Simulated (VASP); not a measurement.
# YbB2Ru3 (P1) in VASP: single point with r2SCAN

Aim: the single point of YbB2Ru3 with r2SCAN.

Everything below comes from runs of VASP 6.6.1. Logs are shortened: lines on timing, memory, paths and dates and some standing lists are left out, and cuts for length are marked.

## (1) The cell of the first run

The typed cell holds 6 atoms: a = 5.462 Å, b = 5.464 Å, c = 2.997 Å, α = 90.44°, β = 90.01°, γ = 59.93°.

## (2) Single point, r2SCAN

File POSCAR:

```
YbB2Ru3
1.0
    2.7280210000      4.7324340000     -0.0006480000
   -2.7296850000      4.7333950000     -0.0209610000
    0.0111840000     -0.0068690000      2.9965240000
Yb B Ru
1 2 3
Direct
    0.9772590000      0.0998990000      0.9869930000
    0.3217340000      0.3269350000      0.9406980000
    0.6810220000      0.6788010000      0.9992790000
    0.4859780000      0.5204550000      0.4761110000
    0.4946100000      0.9714810000      0.4410310000
    0.0183010000      0.5198530000      0.4852810000
```

File INCAR.step1:

```
ALGO = All
EDIFF = 1E-5
ENCUT = 800
GGA = PE
GGA_COMPAT = False
ISEARCH = 1
ISMEAR = -1
KPAR = 4
LASPH = True
LCHARG = False
LMAXMIX = 6
LREAL = False
LWAVE = True
NBANDS = 45
NELM = 300
PREC = Accurate
SIGMA = 0.0225
```

File INCAR.step2:

```
ALGO = All
EDIFF = 1E-6
ENCUT = 800
GGA_COMPAT = False
ISEARCH = 1
ISIF = 2
ISMEAR = -1
ISTART = 1
KPAR = 4
LASPH = True
LCHARG = False
LMAXMIX = 6
LMIXTAU = True
LREAL = False
LWAVE = False
METAGGA = R2SCAN
NBANDS = 45
NELM = 300
PREC = Accurate
SIGMA = 0.0225
```

File KPOINTS:

```
Automatic mesh
0
Gamma
  4 4 6
  0.5 0.5 0
```

Potentials or basis: VASP PAW PBE potentials, release 64 (Yb, B, Ru_pv).

Launch:

```console
$ cat potpaw_PBE.64/Yb/POTCAR potpaw_PBE.64/B/POTCAR potpaw_PBE.64/Ru_pv/POTCAR > POTCAR
$ cp INCAR.step1 INCAR
$ mpirun -np 4 vasp_std > vasp.out
$ cp INCAR.step2 INCAR
$ mpirun -np 4 vasp_std > vasp.out
```

OUTCAR:

```text
EDIFF = 1E-6
   ENCUT = 800
   ISIF = 2
   ISMEAR = -1
   ISTART = 1
   LASPH = True
   LREAL = False
   METAGGA = R2SCAN
   NELM = 300
   PREC = Accurate

 ion  position               nearest neighbor table
   1  0.977  0.100  0.987-   2 2.73   3 2.74   6 2.83   6 2.85   5 2.89   4 2.90   4 2.95   5 3.03
                             4 3.34   5 3.34   4 3.35   6 3.40   6 3.42   5 3.46
   2  0.322  0.327  0.941-   6 2.00   6 2.18   4 2.20   5 2.24   5 2.26   4 2.33   1 2.73
   3  0.681  0.679  0.999-   5 1.92   6 2.16   5 2.19   4 2.21   6 2.21   4 2.29   1 2.74
   4  0.486  0.520  0.476-   2 2.20   3 2.21   3 2.29   2 2.33   5 2.49   6 2.56   1 2.90   6 2.91
                             1 2.95   5 2.98   1 3.34   1 3.35
   5  0.495  0.971  0.441-   3 1.92   3 2.19   2 2.24   2 2.26   4 2.49   6 2.69   6 2.82   1 2.89
                             4 2.98   1 3.03   1 3.34   1 3.46
   6  0.018  0.520  0.485-   2 2.00   3 2.16   2 2.18   3 2.21   4 2.56   5 2.69   5 2.82   1 2.83
                             1 2.85   4 2.91   1 3.40   1 3.42

  LATTYP: Found a triclinic cell.
 ALAT       =     5.4641236982
 B/A-ratio  =     0.9996881745
 C/A-ratio  =     0.5484049977
 COS(alpha) =     0.0002406248
 COS(beta)  =     0.0076863443
 COS(gamma) =     0.5010113515

  Lattice vectors:

 A1 = (  -2.7296850000,   4.7333950000,  -0.0209610000)
 A2 = (   2.7280210000,   4.7324340000,  -0.0006480000)
 A3 = (  -0.0111840000,   0.0068690000,  -2.9965240000)

Analysis of symmetry for initial positions (statically):
=====================================================================
 Subroutine PRICEL returns:
 Original cell was already a primitive cell.

 Routine SETGRP: Setting up the symmetry group for a
 triclinic supercell.

 Subroutine GETGRP returns: Found  1 space group operations
 (whereof  1 operations were pure point group operations)
 out of a pool of  2 trial point group operations.

The static configuration has the point symmetry C_1 .

Analysis of symmetry for dynamics (positions and initial velocities):
=====================================================================
 Subroutine PRICEL returns:
 Original cell was already a primitive cell.

 Routine SETGRP: Setting up the symmetry group for a
 triclinic supercell.

 Subroutine GETGRP returns: Found  1 space group operations
 (whereof  1 operations were pure point group operations)
 out of a pool of  2 trial point group operations.

The dynamic configuration has the point symmetry C_1 .

 Subroutine INISYM returns: Found  1 space group operations
 (whereof  1 operations are pure point group operations),
 and found     1 'primitive' translations

[... 101 lines left out ...]
   NELM   =    300;   NELMIN=  2; NELMDL=  0     # of ELM steps
   EDIFF  = 0.1E-05   stopping-criterion for ELM
   LREAL  =      F    real-space projection
[... 7 lines left out ...]
   TEBEG  =    0.0;   TEEND  =   0.0 temperature during run
   PSTRESS=    0.0 pullay stress
   NELECT =      72.0000    total number of electrons
   NUPDOWN=      -1.0000    fix difference up-down
   EMIN   =  10.00;   EMAX   =-10.00  energy-range for DOS
   EFERMI =   0.00;   METHOD = LEGACY
   ISMEAR =    -1;   SIGMA  =   0.02  broadening in eV -4-tet -1-fermi 0-gaus
   EFERMI_NEDOS =   21; number of points for ismear=-14 and -15
   IALGO  =     58    algorithm
   IMIX   =      4    mixing-type and parameters
     AMIX     =   0.40;   BMIX     =  1.00
     AMIX_MAG =   1.60;   BMIX_MAG =  1.00
  volume/ion in A,a.u.               =      12.90        87.05
  Fermi-wavevector in a.u.,A,eV,Ry     =   1.598096  3.019964 34.748075  2.553911
  Thomas-Fermi vector in A             =   2.695599
   LORBIT       =      0    0 simple, 1 ext, 2 COOP (PROOUT), +10 PAW based schemes
   METAGGA = R2SCAN    functional components
   LHFCALC =     F    Hartree Fock is set to
   AEXX    =    0.0000 exact exchange contribution
   IVDW    =     0    specifies the selected vdW correction
   LEPSILON=     F    determine dielectric tensor
   LRPA    =     F    only Hartree local field effects (RPA)
 non-spin polarized calculation
  energy-cutoff  :      800.00
  volume of cell :       77.40
 maximum number of plane-waves:      3994
 NGX is ok and might be reduce to    50
   NGX = 25   NGY = 25   NGZ = 13

 number of electron      72.0000002 magnetization

 Free energy of the ion-electron system (eV)
  ---------------------------------------------------
  ext. energy  EPLUGINS =         0.00000000
  ---------------------------------------------------
  free energy    TOTEN  =      -128.05205160 eV

  energy without entropy =     -128.04115072  energy(sigma->0) =     -128.04660116

 E-fermi :   8.4347     XC(G=0): -14.0250

 val. band max:        8.4288127252   @ k =   0.1250  -0.3750   0.1667
 cond. band min:       8.4407412996   @ k =  -0.1250  -0.1250   0.3333
 fundamental gap:      0.0119285744
 Fermi energy:         8.4346787314

 k-point     1 :       0.1250    0.1250    0.0000
  band No.  band energies     occupation
      1     -44.3329      2.00000
      2     -36.2057      2.00000
      3     -35.7087      2.00000
      4     -35.5503      2.00000
      5     -35.4357      2.00000
      6     -35.3645      2.00000
[... 1141 lines left out ...]
     44      13.9999      0.00000
     45      14.4705      0.00000

 [... further k-points ...]

------------------------ aborting loop because EDIFF is reached ----------------------------------------

  FORCE on cell =-STRESS in cart. coord.  units (eV):
  Direction    XX          YY          ZZ          XY          YZ          ZX
  --------------------------------------------------------------------------------------
  -------------------------------------------------------------------------------------
  Total        6.0710800      3.9761267      4.4204143     -0.6780108      1.0188868     -0.8599183
  in kB      125.6690396     82.3043055     91.5008904    -14.0345649     21.0905684    -17.7999810
  external PRESSURE =      99.8247452 kB  Pullay stress =       0.0000000 kB

 VOLUME and BASIS-vectors are now :
 -----------------------------------------------------------------------------
  energy-cutoff  :      800.00
  volume of cell :       77.40
      direct lattice vectors                 reciprocal lattice vectors
     2.728021000  4.732434000 -0.000648000     0.183247417  0.105674356 -0.000441699
    -2.729685000  4.733395000 -0.020961000    -0.183212015  0.105613058  0.000925906
     0.011184000 -0.006869000  2.996524000    -0.001241960  0.000761627  0.333726385

 POSITION                                       TOTAL-FORCE (eV/Angst)
 -----------------------------------------------------------------------------------
      2.40433      5.09090      2.95482         0.649286     -1.972219     -0.287029
     -0.00421      3.06364      2.81176         1.388090      1.171764      1.515638
      0.01611      6.42906      2.97969         1.501862     -1.145951     -2.213738
     -0.08960      4.76011      1.41545         0.215442     -0.891381     -0.046927
     -1.29760      6.93608      1.30088        -2.682062      2.486770      1.747365
     -1.36368      2.54394      1.44325        -1.072618      0.351016     -0.715309
 -----------------------------------------------------------------------------------
    total drift:                               -0.000398     -0.001594     -0.000546

  FREE ENERGIE OF THE ION-ELECTRON SYSTEM (eV)
  ---------------------------------------------------
  free  energy   TOTEN  =      -128.0520515971 eV

  energy  without entropy=     -128.0411521430  energy(sigma->0) =     -128.04660187
```

OUTCAR.step1:

```text
EDIFF = 1E-5
   ENCUT = 800
   GGA = PE
   ISMEAR = -1
   LASPH = True
   LREAL = False
[... 1396 lines left out ...]
     -0.08960      4.76011      1.41545         0.192763     -0.900304     -0.041212
     -1.29760      6.93608      1.30088        -2.689593      2.544797      1.736919
     -1.36368      2.54394      1.44325        -1.151690      0.398314     -0.715187
 -----------------------------------------------------------------------------------
    total drift:                               -0.007890      0.039498      0.001432

  FREE ENERGIE OF THE ION-ELECTRON SYSTEM (eV)
  ---------------------------------------------------
  free  energy   TOTEN  =       -45.7676937530 eV

  energy  without entropy=      -45.7563077871  energy(sigma->0) =      -45.76200077
```

It took 11 min on 4 MPI ranks of Intel Xeon 6975P-C (Granite Rapids), shared host; peak memory 0.76 GiB.

What came out:

* Free energy: -128.0521 eV
* Pressure: 10.0 GPa
* Largest force: 4.053 eV/Å
* Band gap on the k mesh: zero (bands 36 and 37 overlap by 0.79 eV)

Forces on the atoms (eV/Å):
```
Yb   0.649 -1.972 -0.287
B    1.388  1.172  1.516
B    1.502 -1.146 -2.214
Ru   0.215 -0.891 -0.047
Ru  -2.682  2.487  1.747
Ru  -1.073  0.351 -0.715
```

Caveat: the cell stands under pressure; the PAW data sets were made with another functional, which shifts forces and pressure a little; spin-orbit coupling is left out, which moves the levels of the heavy elements. Spin polarisation is off, so any magnetic state and its effect on volume and gap are missing.
